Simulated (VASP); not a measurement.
Input:

```
B31CN31
1.0
    7.24888     0.00000     0.00000
    0.00000     7.24888     0.00000
    0.00000     0.00000     7.24888
B N C
31 31 1
Direct
  0.50102   0.99830   0.99771
  0.75043   0.25033   0.99771
  0.75040   0.99832   0.24968
  0.00177   0.99886   0.99832
  0.25011   0.25057   0.99933
  0.50141   0.49925   0.00039
  0.75009   0.75058   0.99927
  0.25007   0.99985   0.24996
  0.50424   0.24448   0.24406
  0.75630   0.49677   0.24357
  0.50137   0.00097   0.49866
  0.75607   0.24420   0.49606
  0.75014   0.99980   0.75009
  0.00240   0.49965   0.99765
  0.24916   0.75155   0.00022
  0.00236   0.25034   0.24968
  0.24974   0.49738   0.25231
  0.50321   0.75106   0.25233
  0.00236   0.99825   0.49904
  0.24967   0.25291   0.49682
  0.74772   0.75101   0.49678
  0.24915   0.00081   0.75094
  0.50323   0.25290   0.75047
  0.74773   0.49739   0.75033
  0.00076   0.75057   0.24998
  0.99963   0.49918   0.49861
  0.24688   0.75380   0.50230
  0.00074   0.25055   0.74997
  0.24688   0.50288   0.75318
  0.49775   0.75380   0.75319
  0.99983   0.75154   0.75091
  0.62733   0.12410   0.12349
  0.87665   0.37343   0.12341
  0.87660   0.12407   0.37278
  0.12651   0.12489   0.12429
  0.37895   0.37547   0.12882
  0.62518   0.62191   0.12871
  0.87579   0.87414   0.12427
  0.37886   0.12936   0.37492
  0.87123   0.62176   0.37484
  0.62515   0.12929   0.62135
  0.87119   0.37541   0.62112
  0.87581   0.12487   0.87359
  0.12630   0.62471   0.12636
  0.37596   0.87441   0.12635
  0.12513   0.37539   0.37481
  0.37659   0.62408   0.38263
  0.62526   0.87557   0.37480
  0.12627   0.12694   0.62410
  0.37658   0.38324   0.62350
  0.61738   0.62408   0.62346
  0.87371   0.87437   0.62409
  0.37596   0.12695   0.87381
  0.62527   0.37541   0.87493
  0.87372   0.62469   0.87374
  0.12611   0.87447   0.37492
  0.12331   0.62607   0.62548
  0.37457   0.87733   0.62549
  0.12615   0.37552   0.87389
  0.37457   0.62608   0.87672
  0.62516   0.87447   0.87394
  0.12532   0.87534   0.87474
  0.48863   0.51196   0.51141
```
Cell charge -1.

All values below come from HSE06 screened hybrid, VASP's PBE PAW potentials (set 64) (plane waves; VASP). Run with PREC = Normal, LREAL = Auto, ISYM = 0, NELECT = 253.0, EDIFF = 1E-5, 400 eV cut-off, 1×1×1 Γ-centred mesh, Gaussian smearing of 0.050 eV, potentials B N C. Starting moments (MAGMOM): 63*0.0476. The cell's moment is fixed (NUPDOWN = 3).

The cell is charged, with a uniform compensating background. The supercell is sampled at Γ alone, which is coarse: total energies, pressure and levels can be off, energies of defects by several tenths of an eV.

Estimate the cell moment, energy per atom (σ→0).

- cell moment = 3.00 μB
- energy per atom (σ→0) = -948.1 kJ/mol of atoms

Give the moment on each site (PAW-sphere projection).

| site | moment (μB) |
|---|---|
| B1 | 0.02 |
| B2 | 0.01 |
| B3 | 0.01 |
| B4 | 0.01 |
| B5 | 0.01 |
| B6 | 0.01 |
| B7 | 0.01 |
| B8 | 0.01 |
| B9 | 0.06 |
| B10 | 0.07 |
| B11 | 0.01 |
| B12 | 0.06 |
| B13 | 0.01 |
| B14 | 0.02 |
| B15 | 0.01 |
| B16 | 0.01 |
| B17 | 0.02 |
| B18 | 0.02 |
| B19 | 0.02 |
| B20 | 0.02 |
| B21 | 0.02 |
| B22 | 0.01 |
| B23 | 0.02 |
| B24 | 0.02 |
| B25 | 0.01 |
| B26 | 0.01 |
| B27 | 0.03 |
| B28 | 0.01 |
| B29 | 0.03 |
| B30 | 0.03 |
| B31 | 0.01 |
| N32 | 0.02 |
| N33 | 0.02 |
| N34 | 0.02 |
| N35 | 0.01 |
| N36 | 0.01 |
| N37 | 0.01 |
| N38 | 0.01 |
| N39 | 0.01 |
| N40 | 0.01 |
| N41 | 0.01 |
| N42 | 0.01 |
| N43 | 0.01 |
| N44 | 0.01 |
| N45 | 0.01 |
| N46 | -0.01 |
| N47 | 0.02 |
| N48 | -0.01 |
| N49 | 0.01 |
| N50 | 0.02 |
| N51 | 0.02 |
| N52 | 0.01 |
| N53 | 0.01 |
| N54 | -0.01 |
| N55 | 0.01 |
| N56 | 0.00 |
| N57 | 0.01 |
| N58 | 0.01 |
| N59 | 0.00 |
| N60 | 0.01 |
| N61 | 0.00 |
| N62 | -0.01 |
| C63 | 0.41 |

Total energies compare only between runs with the same potentials, cut-off and functional.

The cell is a supercell with a defect, built from BN (zinc blende): C_B-vac_N, charge -1. The cell's shape comes from a PBE relaxation.
